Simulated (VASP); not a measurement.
TlBr (space group Pm-3m): computed properties

Level of theory: SCAN meta-GGA, VASP's PBE PAW potentials (set 64) (plane waves; VASP).

```json
{
  "space_group": "Pm-3m (221)",
  "cell": "a = 3.9751 Å, b = 3.9751 Å, c = 3.9751 Å, α = 90.00°, β = 90.00°, γ = 90.00°",
  "volume_per_atom": "31.41 Å^3/atom",
  "band gap (over mesh and band path)": "2.24 eV",
  "smallest direct gap (over mesh and band path)": "2.24 eV",
  "band_edge_character_without_spin_orbit_coupling": "direct, X to X",
  "band_gap_with_spin_orbit_coupling": "1.58 eV",
  "density": "7.52 g/cm³"
}
```

```
CELL_PARAMETERS angstrom
      3.97514     0.00000     0.00000
      0.00000     3.97514     0.00000
      0.00000     0.00000     3.97514
ATOMIC_POSITIONS crystal
  Tl 0.00000 0.00000 0.00000
  Br 0.50000 0.50000 0.50000
```

Unless said otherwise, spin-orbit coupling is left out, though it shifts the bands of the heavy elements here.

The structure comes from a measured TlBr entry (Pm-3m) of the Crystallography Open Database, whose conditions weren't checked. It was relaxed first. Symmetry was kept, so distortions that lower it aren't found.
